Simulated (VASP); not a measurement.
Consider the following.

```xyz
54
Lattice="0.0000 8.2562 8.2562 8.2562 0.0000 8.2562 8.2562 8.2562 0.0000" Properties=species:S:1:pos:R:3 pbc="T T T"
Mg     0.0000     0.0000     0.0000
Mg     2.7521     2.7521     0.0000
Mg     5.5041     5.5041     0.0000
Mg     2.7521     0.0000     2.7521
Mg     5.5041     2.7521     2.7521
Mg     8.2562    13.7603    11.0082
Mg     5.5041     0.0000     5.5041
Mg     8.2562     2.7521     5.5041
Mg    11.0082    13.7603    13.7603
Mg     0.0000     2.7521     2.7521
Mg     2.7521     5.5041     2.7521
Mg    13.7603     8.2562    11.0082
Mg     2.7521     2.7521     5.5041
Mg     5.5041     5.5041     5.5041
Mg     5.5041     2.7521     8.2562
Mg     8.2562     5.5041     8.2562
Mg    11.0082     8.2562     8.2562
Mg     0.0000     5.5041     5.5041
Mg     2.7521     8.2562     5.5041
Mg    13.7603    11.0082    13.7603
Mg     2.7521     5.5041     8.2562
Mg     5.5041     8.2562     8.2562
Mg     8.2562    11.0082     8.2562
Mg     5.5041     5.5041    11.0082
Mg     8.2562     8.2562    11.0082
Mg    11.0082    11.0082    11.0082
Se     2.7521     2.7521     2.7521
Se     5.5041     5.5041     2.7521
Se     8.2991     8.2386     2.7272
Se     5.5041     2.7521     5.5041
Se     8.2295     5.5400     5.5012
Se    11.0296     8.2880     5.5012
Se     8.2562     2.7521     8.2562
Se    11.0082     5.5041     8.2562
Se    13.7603     8.2562     8.2562
Se     2.7521     5.5041     5.5041
Se     5.4708     8.2068     5.5293
Se     8.2873    11.0345     5.5317
Se     5.5041     5.5041     8.2562
Se     8.2470     8.2533     8.2342
Se     8.2261     8.2187     5.4759
Se    11.0082    11.0082     8.2562
Se     8.2562     5.5041    11.0082
Se    11.0082     8.2562    11.0082
Se    13.7603    11.0082    11.0082
Se     2.7521     8.2562     8.2562
Se     5.5041    11.0082     8.2562
Se     8.2562    13.7603     8.2562
Se     5.5041     8.2562    11.0082
Se     8.2562    11.0082    11.0082
Se    11.0082    13.7603    11.0082
Se     8.2562     8.2562    13.7603
Se    11.0082    11.0082    13.7603
Se    13.7603    13.7603    13.7603
```

Calculation: PBE GGA, VASP's PBE PAW potentials (set 64) (plane waves; VASP). Run with PREC = Normal, LREAL = Auto, ISYM = 0, EDIFF = 1E-5, 400 eV cut-off, 1×1×1 Γ-centred mesh, Gaussian smearing of 0.050 eV, potentials Mg Se.

The supercell is sampled at Γ alone, which is coarse: total energies, pressure and levels can be off, energies of defects by several tenths of an eV.

**Question.** The ions are relaxed. Which structure does the run end with?

**Answer.** 
```xyz
54
Lattice="0.0000 8.2562 8.2562 8.2562 0.0000 8.2562 8.2562 8.2562 0.0000" Properties=species:S:1:pos:R:3 pbc="T T T"
Mg     8.2560     8.2567    16.5024
Mg    11.0106    11.0079    16.5067
Mg    13.7524     5.5065     8.2511
Mg    11.0513     8.2582     2.8155
Mg     5.5033    11.0036    11.0117
Mg     8.2565    13.7515    10.9998
Mg     5.6794     8.2541    13.7612
Mg     8.2563     2.7664     5.5040
Mg    11.0396     5.5709     5.5017
Mg     8.2614     2.7611    10.9973
Mg    11.0114     5.5084    11.0091
Mg     5.4677     8.2512     2.8184
Mg    11.0513    10.9430     5.5027
Mg     5.4607     5.5642     5.5049
Mg    13.7578    11.0023     8.2547
Mg     8.2512     5.4964     8.2636
Mg    11.0432     8.2583     8.1888
Mg     8.2553     5.5293    13.7594
Mg    10.8326     8.2585    13.7578
Mg     5.4677    10.9375     5.5059
Mg     2.7538     5.5072     8.2525
Mg     5.4621     8.2515     8.1911
Mg     8.2557    11.0168     8.2669
Mg    13.7574    13.7608    11.0140
Mg     8.2567     8.2566    11.0069
Mg    11.0162    11.0054    11.0123
Se     2.7491     2.7540     2.7472
Se     5.5074     5.5057     2.7492
Se     8.2646     8.2554     2.9042
Se     5.5899     2.8475     5.5033
Se     8.2455     5.6423     5.5013
Se    11.4542     8.2582     5.5017
Se     8.2564     2.7494     8.2524
Se    10.9923     5.5155     8.2448
Se    13.8558     8.2546     8.3491
Se     2.6516     5.4074     5.5039
Se     5.0563     8.2479     5.5065
Se     8.2657    10.8428     5.5051
Se     5.5062     5.5003     8.2598
Se     8.2519     8.2572     8.1112
Se     8.2561     8.2609     5.5019
Se    11.0056    11.0046     8.2587
Se     8.2559     5.5051    11.0098
Se    10.9178     8.2536    10.9147
Se    13.7770    10.9956    11.0188
Se     2.6561     8.2535     8.3476
Se     5.5052    11.0060     8.2527
Se     8.2562    13.7598     8.2558
Se     5.5959     8.2556    10.9136
Se     8.2570    11.0080    11.0098
Se    11.0075    13.7615    11.0131
Se     8.2550     8.2642    13.7562
Se    10.9226    11.1022    13.7592
Se    13.8593    13.6666    13.7616
```

**Question.** How much energy does the relaxation gain?

**Answer.** The energy (σ→0) changes by -23.3 meV/atom, in 27 ionic steps.

The cell is a supercell with a defect, built from a database entry that may be metastable or hypothetical: Se_Mg. The run is not spin-polarised, so no state with unpaired spins was tried.
